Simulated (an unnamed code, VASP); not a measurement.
## H6PtC2 in VASP and in the unnamed code

The input INCAR:

```
  PREC = Accurate
  ENCUT = 600
  EDIFF = 1E-6
  ISMEAR = 0
  SIGMA = 0.1
  LREAL = False
  LASPH = True
  NELM = 100
  ALGO = Normal
  ISIF = 3
  LWAVE = False
  LCHARG = False
  GGA = PE
  IBRION = 2
  NSW = 90
  EDIFFG = -0.04
```

The input KPOINTS:

```
regular mesh
0
Gamma
  4 4 4
```

The input POSCAR:

```
H6PtC2
1.0
    0.0000000000      3.5346365100      3.5346365100
    3.5346365100      0.0000000000      3.5346365100
    3.5346365100      3.5346365100      0.0000000000
H Pt C
6 1 2
Direct
    0.7518000000      0.2482000000      0.2482000000
    0.2482000000      0.7518000000      0.2482000000
    0.2482000000      0.7518000000      0.7518000000
    0.7518000000      0.2482000000      0.7518000000
    0.2482000000      0.2482000000      0.7518000000
    0.7518000000      0.7518000000      0.2482000000
    0.0000000000      0.0000000000      0.0000000000
    0.2500000000      0.2500000000      0.2500000000
    0.7500000000      0.7500000000      0.7500000000
```

Input for the unnamed code:

```yaml
crystal:
  lattice:
    - [0.0, 3.53463651, 3.53463651]
    - [3.53463651, 0.0, 3.53463651]
    - [3.53463651, 3.53463651, 0.0]
  atoms:
    - { symbol: H, position: [0.7518, 0.2482, 0.2482] }
    - { symbol: H, position: [0.2482, 0.7518, 0.2482] }
    - { symbol: H, position: [0.2482, 0.7518, 0.7518] }
    - { symbol: H, position: [0.7518, 0.2482, 0.7518] }
    - { symbol: H, position: [0.2482, 0.2482, 0.7518] }
    - { symbol: H, position: [0.7518, 0.7518, 0.2482] }
    - { symbol: Pt, position: [0.0, 0.0, 0.0] }
    - { symbol: C, position: [0.25, 0.25, 0.25] }
    - { symbol: C, position: [0.75, 0.75, 0.75] }
basis:
  ecutwfc: 420
kpoints:
  mp_grid: { grid: [4, 4, 4] }
hamiltonian:
  xc: pbe
scf:
  occupations: { method: gaussian, width: 0.1 }
  lower_state_search: "off"
output:
  forces: true
  stress: true
  eigenvalues: true
relax:
  adjacent_minimum: "off"
  f_tol: 0.04
  max_steps: 70
  cell: { stress_tol: 0.4 }
```

Change from the starting cell: species swapped into the K2TeBr6 type (Fm-3m, No. 225).

Alike in both runs: task relaxation of cell and atoms; functional PBE; k mesh 4 × 4 × 4; occupations gaussian, width 0.1 eV; no spin polarisation.

|  | VASP | unnamed code |
| --- | --- | --- |
| version | VASP 6.6.1 | unnamed code |
| potentials or method | VASP PAW PBE potentials, release 64 (H, Pt, C) | scalar-relativistic, plane waves, PAW |
| plane-wave cutoff (eV) | 600 | 420 |
| valence electrons in the cell | 24 | 32 |

The unnamed code gave:

- gap on the k mesh at the Fermi level, each at its own relaxed structure (eV): none
- relaxed volume (Å³/atom): 5.54
- relaxed cell length with the largest relative difference (Å): 4.132
- energy change over the relaxation (meV/atom): -218

Task: Which values does VASP return?

Result: gap on the k mesh at the Fermi level, each at its own relaxed structure (eV): none; relaxed volume (Å³/atom): 5.53; relaxed cell length with the largest relative difference (Å): 4.128; energy change over the relaxation (meV/atom): -220.

A gap of «none» marks a metal or a gap that the smearing closes. The two sets of potentials don't hold the same shells in valence.

Caveats: the k mesh is coarse (spacing up to 0.38 Å⁻¹), so the values aren't converged; the volume moved by over 15 % (VASP). The runs have no spin-orbit coupling, so splittings on Pt are missing.

How long it took:

- unnamed code: 13 s of wall time on 1 thread of an Arm Neoverse V1, started by `dft run input.yaml --threads 1 --pin off --max-ram 2048MiB --backend cpu --events-out ev --progress --plain --runs-dir out`.

Each run was timed once on a host shared with other jobs, which can slow it. The unnamed code's time covers its whole relaxation, of 9 steps. The unnamed code was a development build. These times show the scale of the cost.
